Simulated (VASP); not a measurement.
# Li3Y (Pm-3m) in VASP: notebook

The runs below take Li3Y through relaxation of cell and atoms, single point, with PBEsol.

All numbers are computed with VASP 6.6.1; they aren't measurements. Logs are shortened: lines on timing, memory, paths and dates and some standing lists are left out, and cuts for length are marked.

### Step 1. Starting point

Symmetry: Pm-3m, No. 221, cubic system. Conventional cell: a = 4.588 Å, b = 4.588 Å, c = 4.588 Å, α = 90.00°, β = 90.00°, γ = 90.00°. Around Li (site symmetry 4/mmm) lie 8 Li at 3.24 Å and 4 Y at 3.24 Å. Y (site symmetry m-3m) has 12 Li at 3.24 Å as nearest neighbours.

The cell was built by a generator and needn't be a form met in nature.

### Step 2. Relaxation of cell and atoms, PBEsol

INCAR reads:

```
ALGO = Normal
EDIFF = 1E-6
EDIFFG = -0.02
ENCUT = 600
GGA = PS
IBRION = 2
ISIF = 3
ISMEAR = 0
LASPH = True
LCHARG = False
LREAL = False
LWAVE = False
NELM = 80
NSW = 60
PREC = Accurate
SIGMA = 0.05
```

KPOINTS reads:

```
k-points
0
Gamma
  9 9 9
```

POSCAR reads:

```
Li3Y
1.0
    4.5875000000      0.0000000000      0.0000000000
    0.0000000000      4.5875000000      0.0000000000
    0.0000000000      0.0000000000      4.5875000000
Li Y
3 1
Direct
    0.0000000000      0.0000000000      0.0000000000
    0.0000000000      0.5000000000      0.5000000000
    0.5000000000      0.0000000000      0.5000000000
    0.5000000000      0.5000000000      0.0000000000
```

Potentials or basis: VASP PAW PBE potentials, release 64 (Li_sv, Y_sv).

The run is started by

```bash
cat potpaw_PBE.64/Li_sv/POTCAR potpaw_PBE.64/Y_sv/POTCAR > POTCAR
mpirun -np 1 vasp_std > vasp.out
```

OUTCAR:

```text
EDIFF = 1E-6
   EDIFFG = -0.02
   ENCUT = 600
   GGA = PS
   IBRION = 2
   ISIF = 3
   ISMEAR = 0
   LASPH = True
   LREAL = False
   NELM = 80
   NSW = 60
   PREC = Accurate

 ion  position               nearest neighbor table
   1  0.000  0.000  0.000-   4 3.24   4 3.24   4 3.24   4 3.24
   2  0.000  0.500  0.500-   4 3.24   4 3.24   4 3.24   4 3.24
   3  0.500  0.000  0.500-   4 3.24   4 3.24   4 3.24   4 3.24
   4  0.500  0.500  0.000-   1 3.24   2 3.24   3 3.24   2 3.24   3 3.24   1 3.24   3 3.24   3 3.24
                             1 3.24   2 3.24   2 3.24   1 3.24

  LATTYP: Found a simple cubic cell.
 ALAT       =     4.5875000000

  Lattice vectors:

 A1 = (   4.5875000000,   0.0000000000,   0.0000000000)
 A2 = (   0.0000000000,   4.5875000000,   0.0000000000)
 A3 = (   0.0000000000,   0.0000000000,   4.5875000000)

Analysis of symmetry for initial positions (statically):
=====================================================================
 Subroutine PRICEL returns:
 Original cell was already a primitive cell.

 Routine SETGRP: Setting up the symmetry group for a
 simple cubic supercell.

 Subroutine GETGRP returns: Found 48 space group operations
 (whereof 16 operations were pure point group operations)
 out of a pool of 48 trial point group operations.

The static configuration has the point symmetry D_4h.
 The point group associated with its full space group is O_h .

Analysis of symmetry for dynamics (positions and initial velocities):
=====================================================================
 Subroutine PRICEL returns:
 Original cell was already a primitive cell.

 Routine SETGRP: Setting up the symmetry group for a
 simple cubic supercell.

 Subroutine GETGRP returns: Found 48 space group operations
 (whereof 16 operations were pure point group operations)
 out of a pool of 48 trial point group operations.

The dynamic configuration has the point symmetry D_4h.
 The point group associated with its full space group is O_h .

 Subroutine INISYM returns: Found 48 space group operations
 (whereof 16 operations are pure point group operations),
 and found     1 'primitive' translations

----------------------------------------------------------------------------------------

                                     Primitive cell

  volume of cell :      96.5447

  direct lattice vectors                    reciprocal lattice vectors
     4.587500000  0.000000000  0.000000000     0.217983651  0.000000000  0.000000000
     0.000000000  4.587500000  0.000000000     0.000000000  0.217983651  0.000000000
     0.000000000  0.000000000  4.587500000     0.000000000  0.000000000  0.217983651

  length of vectors
     4.587500000  4.587500000  4.587500000     0.217983651  0.217983651  0.217983651

  position of ions in fractional coordinates (direct lattice)
     0.000000000  0.000000000  0.000000000
     0.000000000  0.500000000  0.500000000
     0.500000000  0.000000000  0.500000000
     0.500000000  0.500000000  0.000000000

  ion indices of the primitive-cell ions
   primitive index   ion index
                 1           1
                 2           2
                 3           3
                 4           4

----------------------------------------------------------------------------------------

 KPOINTS: k-points

Automatic generation of k-mesh.
 Grid dimensions read from file:
 generate k-points for:    9    9    9

 Generating k-lattice:

  Cartesian coordinates                     Fractional coordinates (reciprocal lattice)
     0.024220406  0.000000000  0.000000000     0.111111111  0.000000000  0.000000000
     0.000000000  0.024220406  0.000000000     0.000000000  0.111111111  0.000000000
     0.000000000  0.000000000  0.024220406     0.000000000  0.000000000  0.111111111

  Length of vectors
     0.024220406  0.024220406  0.024220406

  Shift w.r.t. Gamma in fractional coordinates (k-lattice)
     0.000000000  0.000000000  0.000000000

 Subroutine IBZKPT returns following result:
 ===========================================

 Found     35 irreducible k-points:

 Following reciprocal coordinates:
            Coordinates               Weight
  0.000000  0.000000  0.000000      1.000000
  0.111111  0.000000  0.000000      6.000000
  0.222222  0.000000  0.000000      6.000000
  0.333333  0.000000  0.000000      6.000000
  0.444444  0.000000  0.000000      6.000000
  0.111111  0.111111  0.000000     12.000000
[... 16 lines left out ...]
  0.333333  0.333333  0.111111     24.000000
  0.444444  0.333333  0.111111     48.000000
 [... further k-points ...]
   k-points           NKPTS =     35   k-points in BZ     NKDIM =     35   number of bands    NBANDS=     14
   number of dos      NEDOS =    301   number of ions     NIONS =      4
   total plane-waves  NPLWV =  64000
   dimension x,y,z NGX =    40 NGY =   40 NGZ =   40
   dimension x,y,z NGXF=    80 NGYF=   80 NGZF=   80
   ions per type =               3   1
   NGX,Y,Z   is equivalent  to a cutoff of  14.50, 14.50, 14.50 a.u.
   NGXF,Y,Z  is equivalent  to a cutoff of  28.99, 28.99, 28.99 a.u.
 SYSTEM =  unknown system
   PREC   = accura    normal or accurate (medium, high low for compatibility)
   ISTART =      0    job   : 0-new  1-cont  2-samecut
   ICHARG =      2    charge: 1-file 2-atom 10-const
   ISPIN  =      1    spin polarized calculation?
   LNONCOLLINEAR =      F non collinear calculations
   LSORBIT =      F    spin-orbit coupling
   LASPH  =      T    aspherical Exc in radial PAW
   ENCUT  =  600.0 eV  44.10 Ry    6.64 a.u.   9.16  9.16  9.16*2*pi/ulx,y,z
   NELM   =     80;   NELMIN=  2; NELMDL= -5     # of ELM steps
   EDIFF  = 0.1E-05   stopping-criterion for ELM
   LREAL  =      F    real-space projection
   EDIFFG = -.2E-01   stopping-criterion for IOM
   NSW    =     60    number of steps for IOM
   IBRION =      2    ionic relax: 0-MD 1-quasi-New 2-CG
   NFREE  =      1    steps in history (QN), initial steepest desc. (CG)
   ISIF   =      3    stress and relaxation
   ISYM   =      2    0-nonsym 1-usesym 2-fastsym
   POTIM  = 0.5000    time-step for ionic-motion
   TEBEG  =    0.0;   TEEND  =   0.0 temperature during run
   PSTRESS=    0.0 pullay stress
   NELECT =      20.0000    total number of electrons
   NUPDOWN=      -1.0000    fix difference up-down
   EMIN   =  10.00;   EMAX   =-10.00  energy-range for DOS
   EFERMI =   0.00;   METHOD = LEGACY
   ISMEAR =     0;   SIGMA  =   0.05  broadening in eV -4-tet -1-fermi 0-gaus
   EFERMI_NEDOS =   21; number of points for ismear=-14 and -15
   IALGO  =     38    algorithm
   IMIX   =      4    mixing-type and parameters
     AMIX     =   0.40;   BMIX     =  1.00
     AMIX_MAG =   1.60;   BMIX_MAG =  1.00
  volume/ion in A,a.u.               =      24.14       162.88
  Fermi-wavevector in a.u.,A,eV,Ry     =   0.968669  1.830519 12.766615  0.938320
  Thomas-Fermi vector in A             =   2.098658
   LORBIT       =      0    0 simple, 1 ext, 2 COOP (PROOUT), +10 PAW based schemes
   GGA     = PS    functional components
   LHFCALC =     F    Hartree Fock is set to
   AEXX    =    0.0000 exact exchange contribution
   IVDW    =     0    specifies the selected vdW correction
   LEPSILON=     F    determine dielectric tensor
   LRPA    =     F    only Hartree local field effects (RPA)
 conjugate gradient relaxation of ions
 non-spin polarized calculation
 Gauss-broadening in eV      SIGMA  =   0.05
  energy-cutoff  :      600.00
  volume of cell :       96.54
 maximum number of plane-waves:      3237
 NGX is ok and might be reduce to    40
   NGX = 19   NGY = 19   NGZ = 19

--------------------------------------- Ionic step        1  -------------------------------------------

 number of electron      20.0000023 magnetization

 Free energy of the ion-electron system (eV)
  ---------------------------------------------------
  ext. energy  EPLUGINS =         0.00000000
  ---------------------------------------------------
  free energy    TOTEN  =       -11.67556066 eV

  energy without entropy =      -11.66218594  energy(sigma->0) =      -11.66887330

------------------------ aborting loop because EDIFF is reached ----------------------------------------

  FORCE on cell =-STRESS in cart. coord.  units (eV):
  Direction    XX          YY          ZZ          XY          YZ          ZX
  --------------------------------------------------------------------------------------
  -------------------------------------------------------------------------------------
  Total       -0.1055482     -0.1055482     -0.1055482     -0.0000000     -0.0000000      0.0000000
  in kB       -1.7515936     -1.7515936     -1.7515936     -0.0000000     -0.0000000      0.0000000
  external PRESSURE =      -1.7515936 kB  Pullay stress =       0.0000000 kB

 VOLUME and BASIS-vectors are now :
 -----------------------------------------------------------------------------
  energy-cutoff  :      600.00
  volume of cell :       96.54
      direct lattice vectors                 reciprocal lattice vectors
     4.587500000  0.000000000  0.000000000     0.217983651  0.000000000  0.000000000
     0.000000000  4.587500000  0.000000000     0.000000000  0.217983651  0.000000000
     0.000000000  0.000000000  4.587500000     0.000000000  0.000000000  0.217983651

 POSITION                                       TOTAL-FORCE (eV/Angst)
 -----------------------------------------------------------------------------------
      0.00000      0.00000      0.00000         0.000000      0.000000      0.000000
      0.00000      2.29375      2.29375         0.000000      0.000000      0.000000
      2.29375      0.00000      2.29375         0.000000      0.000000      0.000000
      2.29375      2.29375      0.00000         0.000000      0.000000      0.000000
 -----------------------------------------------------------------------------------
    total drift:                               -0.000000     -0.000000     -0.000000

  FREE ENERGIE OF THE ION-ELECTRON SYSTEM (eV)
  ---------------------------------------------------
  free  energy   TOTEN  =       -11.6755606602 eV

  energy  without entropy=      -11.6621859426  energy(sigma->0) =      -11.66887330

--------------------------------------- Ionic step        2  -------------------------------------------

 number of electron      20.0000020 magnetization

 Free energy of the ion-electron system (eV)
  ---------------------------------------------------
  ext. energy  EPLUGINS =         0.00000000
  ---------------------------------------------------
  free energy    TOTEN  =       -11.67587997 eV

  energy without entropy =      -11.66252250  energy(sigma->0) =      -11.66920123

 E-fermi :   1.2507     XC(G=0):  -7.8607

 val. band max:        1.2483884915   @ k =   0.3333   0.1111   0.0000
 cond. band min:       1.2555706995   @ k =   0.4444   0.2222   0.2222
 fundamental gap:      0.0071822080
 Fermi energy:         1.2507092096

 k-point     1 :       0.0000    0.0000    0.0000
  band No.  band energies     occupation
      1     -44.1979      2.00000
      2     -44.1873      2.00000
      3     -44.1873      2.00000
      4     -42.1359      2.00000
      5     -22.0912      2.00000
      6     -22.0912      2.00000
      7     -22.0912      2.00000
      8      -2.6295      2.00000
      9       1.3327      0.02043
     10       1.3327      0.02043
     11       2.9178      0.00000
     12       2.9178      0.00000
     13       2.9178      0.00000
     14       3.3191      0.00000
[... 375 lines left out ...]
 k-point    24 :       0.4444    0.3333    0.1111
  band No.  band energies     occupation
      1     -44.1926      2.00000
      2     -44.1906      2.00000
      3     -44.1892      2.00000
      4     -42.1351      2.00000
      5     -22.1107      2.00000
      6     -22.1056      2.00000
      7     -22.0904      2.00000
      8      -0.7332      2.00000
      9      -0.0886      2.00000
     10       1.0509      2.00000
     11       1.2650      0.68605
     12       2.0016      0.00000
     13       2.2651      0.00000
     14       3.8694      0.00000

 [... further k-points ...]

------------------------ aborting loop because EDIFF is reached ----------------------------------------

  FORCE on cell =-STRESS in cart. coord.  units (eV):
  Direction    XX          YY          ZZ          XY          YZ          ZX
  --------------------------------------------------------------------------------------
  -------------------------------------------------------------------------------------
  Total       -0.0568359     -0.0568359     -0.0568359      0.0000000      0.0000000      0.0000000
  in kB       -0.9468141     -0.9468141     -0.9468141      0.0000000      0.0000000      0.0000000
  external PRESSURE =      -0.9468141 kB  Pullay stress =       0.0000000 kB

 VOLUME and BASIS-vectors are now :
 -----------------------------------------------------------------------------
  energy-cutoff  :      600.00
  volume of cell :       96.18
      direct lattice vectors                 reciprocal lattice vectors
     4.581660196 -0.000000000  0.000000000     0.218261494  0.000000000 -0.000000000
    -0.000000000  4.581660196 -0.000000000     0.000000000  0.218261494  0.000000000
     0.000000000 -0.000000000  4.581660196    -0.000000000  0.000000000  0.218261494

 POSITION                                       TOTAL-FORCE (eV/Angst)
 -----------------------------------------------------------------------------------
      0.00000      0.00000      0.00000        -0.000000     -0.000000      0.000000
      0.00000      2.29083      2.29083        -0.000000     -0.000000      0.000000
      2.29083     -0.00000      2.29083        -0.000000     -0.000000      0.000000
      2.29083      2.29083     -0.00000         0.000000      0.000000      0.000000
 -----------------------------------------------------------------------------------
    total drift:                               -0.000000     -0.000000     -0.000000

  FREE ENERGIE OF THE ION-ELECTRON SYSTEM (eV)
  ---------------------------------------------------
  free  energy   TOTEN  =       -11.6758799722 eV

  energy  without entropy=      -11.6625224976  energy(sigma->0) =      -11.66920123

 reached required accuracy - stopping structural energy minimisation
```

It took 58 s on 1 thread of Intel Xeon Platinum 8488C (Sapphire Rapids), shared host; peak memory 0.29 GiB.

What came out:

| Quantity | Value |
| --- | --- |
| Free energy | -11.6759 eV |
| Relaxed volume | 24.04 Å³/atom |
| Relaxed cell | a = 4.582 Å, b = 4.582 Å, c = 4.582 Å, α = 90.00°, β = 90.00°, γ = 90.00° |
| Space group after relaxing (to 0.05 Å) | Pm-3m (No. 221) |
| Energy gained by relaxing | 0.1 meV/atom |
| Ionic steps | 2 |
| Pressure after relaxing | -0.1 GPa |
| Band gap on the k mesh | none (metal or under the smearing width) |

Step by step:
```csv
step,energy change (eV),largest force (eV/Å),pressure (GPa),volume (Å³)
1,0.0000,0.0000,-0.18,96.54
2,-0.0003,0.0000,-0.09,96.18
```

Final structure:
```xyz
4
Lattice="4.5817 0.0000 0.0000 0.0000 4.5817 0.0000 0.0000 0.0000 4.5817" Properties=species:S:1:pos:R:3 pbc="T T T"
Li    0.0000    0.0000    0.0000
Li    0.0000    2.2908    2.2908
Li    2.2908    0.0000    2.2908
Y     2.2908    2.2908    0.0000
```

Caveat: the cutoff is under 1.25 times the usual one of these potentials, so pressure, stress and relaxed cells hold a basis-set (Pulay) error; the PAW data sets were made with another functional, which shifts forces and pressure a little.

(Part 1 of 2 ends here.)
